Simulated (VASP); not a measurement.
# FeO (C2/m) in VASP: single point with LDA+U

Aim: the single point of FeO with LDA+U.

Everything below comes from runs of VASP 6.6.1. Logs are shortened: lines on timing, memory, paths and dates and some standing lists are left out, and cuts for length are marked.

## (1) The cell of the first run

The structure is monoclinic, space group C2/m (No. 12). Conventional cell: a = 4.382 Å, b = 4.733 Å, c = 3.108 Å, α = 90.00°, β = 132.88°, γ = 90.00°. Fe (site symmetry 2/m) has 6 O at 2.19 to 2.37 Å within 2.9 Å. Within 2.9 Å of O (site symmetry 2/m) lie 6 Fe at 2.19 to 2.37 Å.

## (2) Single point, LDA+U, collinear spin, ferrimagnetic start

File INCAR:

```
  PREC = Accurate
  ENCUT = 520
  EDIFF = 1E-6
  ISMEAR = -1
  SIGMA = 0.03
  LREAL = False
  LASPH = True
  NELM = 150
  ALGO = Normal
  ISIF = 2
  LWAVE = False
  LCHARG = False
  ISPIN = 2
  MAGMOM = 3.79 3.79 -3.77 0.06 0.06 0.1
  LORBIT = 11
  LMAXMIX = 4
  LDAU = True
  LDAUTYPE = 2
  LDAUL = 2 -1
  LDAUU = 3.15 0
  LDAUJ = 0 0
  LDAUPRINT = 1
  NBANDS = 34
  KPAR = 4
```

File KPOINTS:

```
Automatic mesh
0
Gamma
  9 9 9
```

File POSCAR:

```
FeO
1.0
    2.3164752281      0.0000000000      2.2273800270
    0.0000000000      4.7334235874      0.0000000000
   -4.5186316500     -2.3667117937      2.1174580980
Fe O
3 3
Direct
    0.0000000000      0.0000000000      0.0000000000
    0.3333333330      0.3333333330      0.6666666670
    0.6666666670      0.6666666670      0.3333333330
    0.0000000000      0.5000000000      0.0000000000
    0.3333333330      0.8333333330      0.6666666670
    0.6666666670      0.1666666670      0.3333333330
```

Potentials or basis: VASP PAW LDA potentials, release 64 (Fe, O).

On the command line:

```
$ cat potpaw_LDA.64/Fe/POTCAR potpaw_LDA.64/O/POTCAR > POTCAR
$ mpirun -np 4 vasp_std > vasp.out
```

OUTCAR:

```text
PREC = Accurate
   ENCUT = 520
   EDIFF = 1E-6
   ISMEAR = -1
   LREAL = False
   LASPH = True
   NELM = 150
   ISIF = 2
   ISPIN = 2
   LORBIT = 11

 ion  position               nearest neighbor table
   1  0.000  0.000  0.000-   6 2.19   5 2.19   6 2.28   5 2.28   4 2.37   4 2.37   2 3.11   3 3.11

   2  0.333  0.333  0.667-   6 2.19   4 2.19   4 2.28   6 2.28   5 2.37   5 2.37   3 3.11   1 3.11

   3  0.667  0.667  0.333-   5 2.19   4 2.19   4 2.28   5 2.28   6 2.37   6 2.37   2 3.11   1 3.11
[... 13 lines left out ...]
 A1 = (   2.2021564219,  -2.3667117937,  -4.3448381250)
 A2 = (   2.2021564219,   2.3667117937,  -4.3448381250)
 A3 = (   2.3164752281,   0.0000000000,   2.2273800270)

Analysis of symmetry for initial positions (statically):
=====================================================================
 Subroutine PRICEL returns following result:

  LATTYP: Found a base centered monoclinic cell.
 ALAT       =     4.3821415475
 B/A-ratio  =     1.0801621846
 C/A-ratio  =     0.7092148901
 COS(beta)  =    -0.6804674335

  Lattice vectors:

 A1 = (  -0.0381062642,   2.3667117984,  -2.1907393839)
 A2 = (  -0.0381062642,  -2.3667117890,  -2.1907393839)
 A3 = (  -2.2402626929,  -0.0000000024,   2.1540987410)

   3 primitive cells build up your supercell.

 Routine SETGRP: Setting up the symmetry group for a
 base centered monoclinic supercell.

 Subroutine GETGRP returns: Found  4 space group operations
 (whereof  4 operations were pure point group operations)
 out of a pool of  4 trial point group operations.

The static configuration has the point symmetry C_2h.

Analysis of symmetry for dynamics (positions and initial velocities):
=====================================================================
 Subroutine PRICEL returns following result:

  LATTYP: Found a base centered monoclinic cell.
 ALAT       =     4.3821415475
 B/A-ratio  =     1.0801621846
 C/A-ratio  =     0.7092148901
 COS(beta)  =    -0.6804674335

  Lattice vectors:

 A1 = (  -0.0381062642,   2.3667117984,  -2.1907393839)
 A2 = (  -0.0381062642,  -2.3667117890,  -2.1907393839)
 A3 = (  -2.2402626929,  -0.0000000024,   2.1540987410)

   3 primitive cells build up your supercell.

 Routine SETGRP: Setting up the symmetry group for a
 base centered monoclinic supercell.

 Subroutine GETGRP returns: Found  4 space group operations
 (whereof  4 operations were pure point group operations)
 out of a pool of  4 trial point group operations.

The dynamic configuration has the point symmetry C_2h.

Analysis of structural, dynamic, and magnetic symmetry:
=====================================================================
 Subroutine PRICEL returns:
 Original cell was already a primitive cell.

 Routine SETGRP: Setting up the symmetry group for a
 base centered monoclinic supercell.

 Subroutine GETGRP returns: Found  4 space group operations
 (whereof  2 operations were pure point group operations)
 out of a pool of  4 trial point group operations.

The overall configuration has the point symmetry C_1h.
 The point group associated with its full space group is C_2h.

 Subroutine INISYM returns: Found  4 space group operations
 (whereof  2 operations are pure point group operations),
 and found     1 'primitive' translations

----------------------------------------------------------------------------------------

                                     Primitive cell

  volume of cell :      70.8582

[... 95 lines left out ...]
   NELM   =    150;   NELMIN=  2; NELMDL= -5     # of ELM steps
   EDIFF  = 0.1E-05   stopping-criterion for ELM
   LREAL  =      F    real-space projection
   EDIFFG = 0.1E-04   stopping-criterion for IOM
   NSW    =      0    number of steps for IOM
   IBRION =     -1    ionic relax: 0-MD 1-quasi-New 2-CG
   NFREE  =      0    steps in history (QN), initial steepest desc. (CG)
   ISIF   =      2    stress and relaxation
   ISYM   =      2    0-nonsym 1-usesym 2-fastsym
   POTIM  = 0.5000    time-step for ionic-motion
   TEBEG  =    0.0;   TEEND  =   0.0 temperature during run
   PSTRESS=    0.0 pullay stress
   NELECT =      42.0000    total number of electrons
   NUPDOWN=      -1.0000    fix difference up-down
   EMIN   =  10.00;   EMAX   =-10.00  energy-range for DOS
   EFERMI =   0.00;   METHOD = LEGACY
   ISMEAR =    -1;   SIGMA  =   0.03  broadening in eV -4-tet -1-fermi 0-gaus
   EFERMI_NEDOS =   21; number of points for ismear=-14 and -15
   IALGO  =     38    algorithm
   IMIX   =      4    mixing-type and parameters
     AMIX     =   0.40;   BMIX     =  1.00
     AMIX_MAG =   1.60;   BMIX_MAG =  1.00
  volume/ion in A,a.u.               =      11.81        79.70
  Fermi-wavevector in a.u.,A,eV,Ry     =   1.375186  2.598724 25.730457  1.891135
  Thomas-Fermi vector in A             =   2.500544
   LORBIT       =     11    0 simple, 1 ext, 2 COOP (PROOUT), +10 PAW based schemes
 LDA+U is selected, type is set to LDAUTYPE =  2
   angular momentum for each species LDAUL =     2   -1
   U (eV)           for each species LDAUU =   3.1  0.0
   J (eV)           for each species LDAUJ =   0.0  0.0
   GGA     = CA    functional components
   LHFCALC =     F    Hartree Fock is set to
   AEXX    =    0.0000 exact exchange contribution
   IVDW    =     0    specifies the selected vdW correction
   LEPSILON=     F    determine dielectric tensor
   LRPA    =     F    only Hartree local field effects (RPA)
 spin polarized calculation
  energy-cutoff  :      520.00
  volume of cell :       70.86
 maximum number of plane-waves:      1931
   NGX = 11   NGY = 17   NGZ = 21

atom =   1  type =  1  l = 2

 onsite density matrix

spin component  1
[... 83 lines left out ...]
  o =  0.0268  v = -0.9772  0.2123  0.0000  0.0000  0.0000  0.0000  0.0000  0.0000  0.0000  0.0000      0.0000  0.0000  0.0000  0.0000  0.0000  0.0000  0.0000  0.0000  0.0000  0.0000
  o =  0.0322  v =  0.2123  0.9772  0.0000  0.0000  0.0000  0.0000  0.0000  0.0000  0.0000  0.0000      0.0000  0.0000  0.0000  0.0000  0.0000  0.0000  0.0000  0.0000  0.0000  0.0000
  o =  0.0989  v =  0.0000  0.0000  0.1016  0.0379  0.9941  0.0000  0.0000  0.0000  0.0000  0.0000      0.0000  0.0000  0.0000  0.0000  0.0000  0.0000  0.0000  0.0000  0.0000  0.0000
  o =  0.1156  v =  0.0000  0.0000  0.9947  0.0146 -0.1022  0.0000  0.0000  0.0000  0.0000  0.0000      0.0000  0.0000  0.0000  0.0000  0.0000  0.0000  0.0000  0.0000  0.0000  0.0000
  o =  0.9457  v =  0.0000  0.0000 -0.0184  0.9992 -0.0362  0.0000  0.0000  0.0000  0.0000  0.0000      0.0000  0.0000  0.0000  0.0000  0.0000  0.0000  0.0000  0.0000  0.0000  0.0000
  o =  0.9499  v =  0.0000  0.0000  0.0000  0.0000  0.0000  0.0000  0.0000 -0.0066 -0.9999 -0.0097      0.0000  0.0000  0.0000  0.0000  0.0000  0.0000  0.0000  0.0000  0.0000  0.0000
  o =  0.9574  v =  0.0000  0.0000  0.0000  0.0000  0.0000  0.4467 -0.8947  0.0000  0.0000  0.0000      0.0000  0.0000  0.0000  0.0000  0.0000  0.0000  0.0000  0.0000  0.0000  0.0000
  o =  0.9603  v =  0.0000  0.0000  0.0000  0.0000  0.0000 -0.8947 -0.4467  0.0000  0.0000  0.0000      0.0000  0.0000  0.0000  0.0000  0.0000  0.0000  0.0000  0.0000  0.0000  0.0000
  o =  0.9843  v =  0.0000  0.0000  0.0000  0.0000  0.0000  0.0000  0.0000  0.0911 -0.0103  0.9958      0.0000  0.0000  0.0000  0.0000  0.0000  0.0000  0.0000  0.0000  0.0000  0.0000
  o =  0.9891  v =  0.0000  0.0000  0.0000  0.0000  0.0000  0.0000  0.0000 -0.9958  0.0057  0.0912      0.0000  0.0000  0.0000  0.0000  0.0000  0.0000  0.0000  0.0000  0.0000  0.0000

 number of electron      42.0000026 magnetization       4.0000078

 Free energy of the ion-electron system (eV)
  ---------------------------------------------------
  ext. energy  EPLUGINS =         0.00000000
  ---------------------------------------------------
  free energy    TOTEN  =       -43.54814414 eV

  energy without entropy =      -43.54812349  energy(sigma->0) =      -43.54813381

 E-fermi :   3.7929     XC(G=0): -11.6992

 val. band max:        3.5411170858   @ k =   0.4444  -0.4444   0.1111
 cond. band min:       3.8926709351   @ k =   0.0000   0.0000   0.0000
 fundamental gap:      0.3515538493
 Fermi energy:         3.7928914660

 spin component 1

 k-point     1 :       0.0000    0.0000    0.0000
  band No.  band energies     occupation
      1     -14.7079      1.00000
      2     -13.7799      1.00000
      3     -13.6372      1.00000
      4      -2.9182      1.00000
      5      -2.2667      1.00000
      6      -2.2408      1.00000
[... 1721 lines left out ...]
     32      12.5802      0.00000
     33      14.2294      0.00000

 [... further k-points ...]

 [bands above 33 left out]

------------------------ aborting loop because EDIFF is reached ----------------------------------------

  FORCE on cell =-STRESS in cart. coord.  units (eV):
  Direction    XX          YY          ZZ          XY          YZ          ZX
  --------------------------------------------------------------------------------------
  -------------------------------------------------------------------------------------
  Total      -10.9252029    -11.5711225    -12.3618508      0.0000000      0.0000000     -0.3225535
  in kB     -247.0302850   -261.6352040   -279.5144006      0.0000000      0.0000000     -7.2932730
  external PRESSURE =    -262.7266299 kB  Pullay stress =       0.0000000 kB

 VOLUME and BASIS-vectors are now :
 -----------------------------------------------------------------------------
  energy-cutoff  :      520.00
  volume of cell :       70.86
      direct lattice vectors                 reciprocal lattice vectors
     2.316475228  0.000000000  2.227380027     0.141449137  0.000000000  0.301850860
     0.000000000  4.733423587  0.000000000    -0.074396037  0.211263577  0.077371879
    -4.518631650 -2.366711794  2.117458098    -0.148792075  0.000000000  0.154743758

 POSITION                                       TOTAL-FORCE (eV/Angst)
 -----------------------------------------------------------------------------------
      0.00000      0.00000      0.00000         0.259484      0.000000     -0.280660
     -2.24026     -0.00000      2.15410        -0.259484     -0.000000      0.280660
      0.03811      2.36671      2.19074         0.000000      0.000000      0.000000
      0.00000      2.36671      0.00000         0.047289      0.000000     -0.334908
     -2.24026      2.36671      2.15410        -0.047289     -0.000000      0.334908
      0.03811      0.00000      2.19074        -0.000000     -0.000000      0.000000
 -----------------------------------------------------------------------------------
    total drift:                               -0.000003     -0.000000     -0.000001

  FREE ENERGIE OF THE ION-ELECTRON SYSTEM (eV)
  ---------------------------------------------------
  free  energy   TOTEN  =       -43.5481441356 eV

  energy  without entropy=      -43.5481234935  energy(sigma->0) =      -43.54813381

 total charge

# of ion       s       p       d       tot
------------------------------------------
    1        0.263   0.281   6.048   6.592
    2        0.263   0.281   6.048   6.592
    3        0.263   0.277   6.042   6.582
    4        1.543   3.352   0.000   4.896
    5        1.543   3.352   0.000   4.896
    6        1.543   3.364   0.000   4.907
--------------------------------------------------
tot          5.418  10.907  18.137  34.463

 magnetization (x)

# of ion       s       p       d       tot
------------------------------------------
    1        0.020   0.016   3.634   3.670
    2        0.020   0.016   3.634   3.670
    3       -0.014  -0.014  -3.618  -3.647
    4        0.006   0.065   0.000   0.071
    5        0.006   0.065   0.000   0.071
    6        0.007   0.056   0.000   0.063
--------------------------------------------------
tot          0.045   0.204   3.650   3.899
```

Run time: 7.8 min. Hardware: 4 MPI ranks of Intel Xeon Platinum 8259CL at 2.50GHz (Skylake/Cascade Lake), shared host; peak memory 0.67 GiB.

Results:

| Item | Value |
| --- | --- |
| Free energy | -43.5481 eV |
| Pressure | -26.3 GPa |
| Largest force | 0.382 eV/Å |
| Band gap on the k mesh | 0.35 eV |
| Net moment | 4.00 μB per cell |
| Site moments | Fe +3.67, -3.65 (each value once); O +0.07, +0.06 (each value once) μB |
| Valence electrons inside the program's atomic spheres | Fe 6.59, 6.58 (each value once); O 4.90, 4.91 (each value once) |

Forces on the atoms (eV/Å):
```
Fe   0.259  0.000 -0.281
Fe  -0.259  0.000  0.281
Fe   0.000  0.000  0.000
O    0.047  0.000 -0.335
O   -0.047  0.000  0.335
O    0.000  0.000  0.000
```

Stress tensor (GPa, compression positive):
```
-24.70   0.00  -0.73
  0.00 -26.16   0.00
 -0.73   0.00 -27.95
```

Levels at points of the mesh, in eV from the valence-band top:
Spin up:
```csv
k point,band 19,band 20,band 21,band 22,band 23,band 24,band 25,band 26,band 27,band 28
"(0.00, 0.00, 0.00)",-2.16,-2.16,-2.00,-1.03,-0.59,0.35,1.82,1.97,2.10,3.46
```
Spin down:
```tsv
k point	band 17	band 18	band 19	band 20	band 21	band 22
(0.00, 0.00, 0.00)	-1.42	-0.50	0.00	0.55	1.46	1.70
```

Eigenvalues of the final occupation matrices:
| site | spin | trace | eigenvalues |
| --- | --- | --- | --- |
| site 1 d | 1 | 4.85 | 0.95 0.96 0.96 0.98 1.00 |
| site 1 d | 2 | 1.21 | 0.03 0.03 0.08 0.13 0.93 |
| site 2 d | 1 | 4.85 | 0.95 0.96 0.96 0.98 1.00 |
| site 2 d | 2 | 1.21 | 0.03 0.03 0.08 0.13 0.93 |
| site 3 d | 1 | 1.22 | 0.03 0.03 0.10 0.12 0.95 |
| site 3 d | 2 | 4.84 | 0.95 0.96 0.96 0.98 0.99 |

Caveat: the cell stands under tension. The state reached can hang on the start; a lower one may exist.
